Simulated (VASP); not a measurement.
A cell of Se (trig) near equilibrium:

```
Se
1.0
    2.25247    -3.90140     0.00000
    2.25247     3.90140     0.00000
    0.00000     0.00000     5.05026
Se
3
Direct
  0.00000   0.21987   0.66667
  0.78013   0.78013   0.00000
  0.21987   0.00000   0.33333
```

These are PBE GGA, VASP's PBE PAW potentials (set 64) (plane waves; VASP 6.6.1) values and carry that method's errors.

Without a dispersion term in the relaxation, distances and binding between the weakly bound layers, chains or molecules are unreliable, and so is what depends on them.

```
run               ΔE (meV/atom)    σxx    σyy    σzz  largest shear component, with its sign (GPa)  largest force (eV/Å)  gap (eV)
----------------  -------------  -----  -----  -----  --------------------------------------------  --------------------  --------
as it is                    0.0   0.06   0.06   0.05                                          0.00                 0.009      1.00
after one change            0.8  -0.12  -0.08  -0.76                                          0.00                 0.009      0.93
```
Stress is in GPa, positive when the cell is compressed; gaps are those on the k-mesh, and 0.00 means metallic.

Problem. Name the change that produced these shifts.
A. isotropic strain of +1.0 %
B. shear strain γ_yz = +1.5 %
C. isotropic strain of -0.5 % with the ions relaxed
D. biaxial strain of +1.0 % in the xz plane with the ions relaxed

Solution. D, biaxial strain of +1.0 % in the xz plane with the ions relaxed

The compound is Se in the trig structure.
